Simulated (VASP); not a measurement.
Given:

```xyz
3
Lattice="2.1391 -3.7050 0.0000 2.1391 3.7050 0.0000 0.0000 0.0000 7.0592" Properties=species:S:1:pos:R:3 pbc="T T T"
Cd     0.0000     0.0000     0.0000
I      2.1391     1.2350     1.7165
I      2.1391    -1.2350     5.3427
```

Level of theory: SCAN meta-GGA, VASP's PBE PAW potentials (set 64) (plane waves; VASP). Settings: 520 eV cut-off, 7×7×4 Γ-centred mesh, tetrahedra with Blöchl corrections, potentials Cd I.

The cores are frozen, which limits the accuracy of field gradients.

Q: Give the principal components of the electric field gradient (V/Å²) and the asymmetry η at each nucleus.

A: 
```json
[
 {"atom": "Cd1", "Vxx": "-1.3", "Vyy": "-1.3", "Vzz": "2.5", "η": "0.00"},
 {"atom": "I2", "Vxx": "27.9", "Vyy": "27.9", "Vzz": "-55.8", "η": "0.00"},
 {"atom": "I3", "Vxx": "27.9", "Vyy": "27.9", "Vzz": "-55.8", "η": "0.00"}
]
```

The compound is CdI2 in the 1T layered structure. It was relaxed first.
